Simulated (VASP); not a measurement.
Level of theory: optB88-vdW, VASP's PBE PAW potentials (set 64) (plane waves; VASP 6.6.1).

VASP input:

POSCAR:
```
KBr
1.0
  0.0000000000   3.3183588777   3.3183588777
  3.3183588777   0.0000000000   3.3183588777
  3.3183588777   3.3183588777   0.0000000000
K Br
1 1
Direct
  0.0000000000   0.0000000000   0.0000000000
  0.5000000000   0.5000000000   0.5000000000
```

### KPOINTS
```
Automatic mesh
0
Gamma
 7 7 7
```

### INCAR
```
AGGAC = 0.0
ALGO = Normal
EDIFF = 1E-7
ENCUT = 520
GGA = BO
ISIF = 2
ISMEAR = 0
LASPH = .True.
LCHARG = .False.
LMAXMIX = 4
LREAL = .False.
LUSE_VDW = .True.
LWAVE = .False.
NELM = 100
PARAM1 = 0.1833333333
PARAM2 = 0.22
PREC = Accurate
SIGMA = 0.05
SYSTEM = KBr
```

POTCAR, in this order: K_sv Br (PBE.64 set). Program: vasp_std.

What VASP printed:

**OUTCAR**
```
 ion  position               nearest neighbor table
   1  0.000  0.000  0.000-
   2  0.500  0.500  0.500-
  LATTYP: Found a face centered cubic cell.
 ALAT       =     6.6367177554
 Subroutine PRICEL returns:
 Original cell was already a primitive cell.
 Subroutine GETGRP returns: Found 48 space group operations
The static configuration has the point symmetry O_h .
The dynamic configuration has the point symmetry O_h .
 Subroutine INISYM returns: Found 48 space group operations
 Subroutine IBZKPT returns following result:
 Found     20 irreducible k-points:

 Following reciprocal coordinates:
            Coordinates               Weight
  0.000000  0.000000  0.000000      1.000000
  0.142857  0.000000  0.000000      8.000000
  0.285714  0.000000  0.000000      8.000000
  0.428571  0.000000  0.000000      8.000000
  0.142857  0.142857  0.000000      6.000000
  0.285714  0.142857  0.000000     24.000000
  0.428571  0.142857  0.000000     24.000000
 -0.428571  0.142857  0.000000     24.000000
 -0.285714  0.142857  0.000000     24.000000
 -0.142857  0.142857  0.000000     12.000000
  0.285714  0.285714  0.000000      6.000000
  0.428571  0.285714  0.000000     24.000000
 -0.428571  0.285714  0.000000     24.000000
 -0.285714  0.285714  0.000000     12.000000
  0.428571  0.428571  0.000000      6.000000
 -0.428571  0.428571  0.000000     12.000000
  0.428571  0.285714  0.142857     24.000000
 -0.428571  0.285714  0.142857     48.000000
 -0.428571  0.428571  0.142857     24.000000
 -0.285714  0.428571  0.142857     24.000000
   k-points           NKPTS =     20   k-points in BZ     NKDIM =     20   number of bands    NBANDS=     12
   number of dos      NEDOS =    301   number of ions     NIONS =      2
   total plane-waves  NPLWV =  46656
   dimension x,y,z NGX =    36 NGY =   36 NGZ =   36
   dimension x,y,z NGXF=    72 NGYF=   72 NGZF=   72
   ions per type =               1   1
   PREC   = accura    normal or accurate (medium, high low for compatibility)
   ISTART =      0    job   : 0-new  1-cont  2-samecut
   ICHARG =      2    charge: 1-file 2-atom 10-const
   ISPIN  =      1    spin polarized calculation?
   LNONCOLLINEAR =      F non collinear calculations
   LSORBIT =      F    spin-orbit coupling
   INIWAV =      1    electr: 0-lowe 1-rand  2-diag
   ENCUT  =  520.0 eV  38.22 Ry    6.18 a.u.   8.73  8.73  8.73*2*pi/ulx,y,z
   NELM   =    100;   NELMIN=  2; NELMDL= -5     # of ELM steps
   EDIFF  = 0.1E-06   stopping-criterion for ELM
   LREAL  =      F    real-space projection
   NLSPLINE    = F    spline interpolate recip. space projectors
   LMAXMIX     =    4 max onsite mixed and CHGCAR
   VOSKOWN=      0    Vosko Wilk Nusair interpolation
   EDIFFG = 0.1E-05   stopping-criterion for IOM
   NSW    =      0    number of steps for IOM
   NBLOCK =      1;   KBLOCK =      1    inner block; outer block
   IBRION =     -1    ionic relax: 0-MD 1-quasi-New 2-CG
   NFREE  =      0    steps in history (QN), initial steepest desc. (CG)
   ISIF   =      2    stress and relaxation
   ISYM   =      2    0-nonsym 1-usesym 2-fastsym
   TEIN   =    0.0    initial temperature
   TEBEG  =    0.0;   TEEND  =   0.0 temperature during run
   SMASS  =  -3.00    Nose mass-parameter (am)
   PSTRESS=    0.0 pullay stress
   NELECT =      16.0000    total number of electrons
   EFERMI =   0.00;   METHOD = LEGACY
   ISMEAR =     0;   SIGMA  =   0.05  broadening in eV -4-tet -1-fermi 0-gaus
   IALGO  =     38    algorithm
   LDIAG  =      T    sub-space diagonalisation (order eigenvalues)
   IMIX   =      4    mixing-type and parameters
     AMIX     =   0.40;   BMIX     =  1.00
     AMIX_MAG =   1.60;   BMIX_MAG =  1.00
...
```

File OSZICAR:
```
       N       E                     dE             d eps       ncg     rms          rms(c)
DAV:   1     0.103901364952E+03    0.10390E+03   -0.70529E+03   480   0.117E+03
DAV:   2     0.415688130494E+01   -0.99744E+02   -0.94143E+02   572   0.264E+02
DAV:   3    -0.238740912322E+01   -0.65443E+01   -0.65149E+01   612   0.623E+01
DAV:   4    -0.265170707941E+01   -0.26430E+00   -0.26399E+00   872   0.105E+01
DAV:   5    -0.265278992063E+01   -0.10828E-02   -0.10828E-02   624   0.713E-01    0.367E+00
DAV:   6    -0.245302520359E+01    0.19976E+00   -0.32780E-01   584   0.289E+00    0.259E+00
DAV:   7    -0.243253387525E+01    0.20491E-01   -0.13687E-01   608   0.216E+00    0.113E+00
DAV:   8    -0.243723531182E+01   -0.47014E-02   -0.14878E-02   716   0.102E+00    0.118E-01
DAV:   9    -0.243745967839E+01   -0.22437E-03   -0.38196E-04   632   0.140E-01    0.753E-02
DAV:  10    -0.243769463993E+01   -0.23496E-03   -0.21754E-04   556   0.139E-01    0.916E-03
DAV:  11    -0.243769569535E+01   -0.10554E-05   -0.52419E-06   712   0.186E-02    0.409E-03
DAV:  12    -0.243769626929E+01   -0.57394E-06   -0.14347E-06   596   0.103E-02    0.260E-03
DAV:  13    -0.243769627765E+01   -0.83555E-08   -0.23289E-07   620   0.327E-03
   1 F= -.24376963E+01 E0= -.24376963E+01  d E =-.852270E-17
```

### OUTCAR
```
------------------------ aborting loop because EDIFF is reached ----------------------------------------
  FORCE on cell =-STRESS in cart. coord.  units (eV):
  Direction    XX          YY          ZZ          XY          YZ          ZX
  --------------------------------------------------------------------------------------
  Total       -0.2319874     -0.2319874     -0.2319874      0.0000000      0.0000000      0.0000000
  in kB       -5.0859837     -5.0859837     -5.0859837      0.0000000      0.0000000      0.0000000
  external PRESSURE =      -5.0859837 kB  Pullay stress =       0.0000000 kB
  volume of cell :       73.08
      direct lattice vectors                 reciprocal lattice vectors
     0.000000000  3.318358878  3.318358878    -0.150676891  0.150676891  0.150676891
     3.318358878  0.000000000  3.318358878     0.150676891 -0.150676891  0.150676891
     3.318358878  3.318358878  0.000000000     0.150676891  0.150676891 -0.150676891
  FREE ENERGIE OF THE ION-ELECTRON SYSTEM (eV)
  ---------------------------------------------------
  free  energy   TOTEN  =        -2.4376962776 eV

  energy  without entropy=       -2.4376962776  energy(sigma->0) =       -2.43769628
```
(Selected blocks of OUTCAR.)

The compound is KBr in the rock salt structure. This cell is one point of a volume scan, at 1.03 of the reference volume.
